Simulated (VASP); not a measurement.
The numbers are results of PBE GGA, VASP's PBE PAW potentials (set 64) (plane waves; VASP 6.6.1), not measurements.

Input for VASP

INCAR:
```
# general
SYSTEM     = Al32HO47
PREC       = Normal
ENCUT      = 400
LREAL      = Auto
LASPH      = .TRUE.
ISYM       = 0

# electronic loop
EDIFF      = 1E-6
NELM       = 100
NELMIN     = 4
ALGO       = Fast

# smearing
ISMEAR     = 0
SIGMA      = 0.05

# functional
GGA        = PE

# spin
ISPIN      = 2
NUPDOWN    = 1

# output
LWAVE      = .TRUE.
LCHARG     = .FALSE.
LORBIT     = 11

# other
LHYPERFINE = .TRUE.
```

### KPOINTS
```
Automatic
0
gamma
  1 1 1
```

POSCAR:
```
Al32HO47
1
    4.8050300000     2.7741860000     8.7441660000
   -4.8050300000     2.7741860000     8.7441660000
    0.0000000000    -5.5483700000     8.7441660000
Al O H
32 47 1
Direct
  0.0737802720   0.0737971444   0.0749710186
  0.4255429826   0.4308628741   0.4117464211
  0.1740086385   0.1748060502   0.1799601307
  0.3235478488   0.3209592234   0.3232028428
  0.0742354115   0.0728979636   0.5749028600
  0.4292617975   0.4250952975   0.9283728218
  0.1763522829   0.1771699163   0.6755637699
  0.3255213265   0.3209710096   0.8326659882
  0.0739299908   0.5730415498   0.0745245495
  0.4254452222   0.9243641983   0.4277975036
  0.1760663414   0.6768680646   0.1749267870
  0.3238700902   0.8232454724   0.3245385971
  0.0754850597   0.5733737024   0.5733082958
  0.4259222790   0.9298538656   0.9243133963
  0.1775866407   0.6735754588   0.6774605250
  0.3247324827   0.8237256182   0.8240748043
  0.5747987517   0.0694355011   0.0810336111
  0.9259963170   0.4256701922   0.4262765616
  0.6789672743   0.1767216277   0.1720455853
  0.8203775358   0.3239740749   0.3265425068
  0.5754108048   0.0780508754   0.5645265606
  0.9278248777   0.4257652823   0.9259457261
  0.6720080606   0.1753524049   0.6888070663
  0.8254338921   0.3243270965   0.8234950039
  0.5760895141   0.5771244476   0.0689470043
  0.9249234144   0.9260759174   0.4275417373
  0.6761942377   0.6761355620   0.1759049901
  0.8247527429   0.8231767688   0.3238339983
  0.5734723638   0.5736915380   0.5748406275
  0.9274531261   0.9255297483   0.9266897373
  0.6774370204   0.6761337130   0.6751970574
  0.8247486085   0.8244938959   0.8232696474
  0.4724009401   0.2779356679   0.1264961088
  0.0256991416   0.2209901708   0.3778466502
  0.1251056297   0.4708453996   0.2780948982
  0.3737533723   0.0270421224   0.2251313004
  0.2774137936   0.1236520637   0.4726001421
  0.2212241217   0.3735143167   0.0315327254
  0.0298768955   0.2223683445   0.8745148732
  0.1277564601   0.4702885973   0.7780059753
  0.3761398442   0.0348579162   0.7189192715
  0.2760497518   0.1226558932   0.9783849963
  0.2211423714   0.3759319370   0.5248364982
  0.4718544643   0.7796786700   0.1238397332
  0.0290881464   0.7212877201   0.3745241146
  0.1231024633   0.9709277560   0.2816691984
  0.3761216350   0.5307737736   0.2169667128
  0.2797524677   0.6232274726   0.4710837713
  0.2222853934   0.8760439841   0.0267859797
  0.4721425085   0.7792513436   0.6251107536
  0.0290990425   0.7209274028   0.8755877363
  0.1264234961   0.9716141262   0.7784038876
  0.3757314303   0.5285792671   0.7238326458
  0.2792500348   0.6246955990   0.9720768904
  0.2215400935   0.8732256484   0.5302109917
  0.9700561839   0.2782607800   0.1269858572
  0.5291643379   0.2196017842   0.3669709751
  0.6257209615   0.4735736383   0.2741768367
  0.8753753878   0.0279885607   0.2223035358
  0.7719316965   0.1276890244   0.4744123991
  0.7229161845   0.3766488396   0.0260036103
  0.9710824937   0.2780837933   0.6254167191
  0.5333973679   0.2202334718   0.8865256425
  0.6265753529   0.4729645672   0.7780772481
  0.8754531439   0.0275655566   0.7235262117
  0.7825747493   0.1234502053   0.9733920352
  0.7168763316   0.3745098256   0.5307001334
  0.9727022789   0.7773733425   0.1252664769
  0.5280981639   0.7206281731   0.3757830892
  0.6259140349   0.9684903915   0.2789742936
  0.8742699759   0.5276114644   0.2230477134
  0.7786377784   0.6244339721   0.4716158776
  0.7225972766   0.8741771547   0.0288573864
  0.9719946918   0.7782484987   0.6251379198
  0.5287891670   0.7248956062   0.8722093354
  0.6232915191   0.9765155493   0.7765152321
  0.8766118870   0.5287142604   0.7205521929
  0.7791064208   0.6263863124   0.9695978895
  0.7223593033   0.8752416296   0.5273845287
  0.4726966047   0.2863983505   0.5827632720
```

POTCAR, in this order: Al O H (PBE.64 set). Program: vasp_gam. Read from the step before: WAVECAR. The INCAR's line for the spin-polarised start is left out here.

Task: What will the output report for the largest plane-wave count, FFT grid (NGX, NGY, NGZ)?

Result: 
* **largest plane-wave count**: 6342
* **FFT grid (NGX, NGY, NGZ)**: 54 × 54 × 54

The cell is a supercell of corundum (α-Al2O3) with a neutral defect, hydrogen in place of one oxygen atom: H_O4.
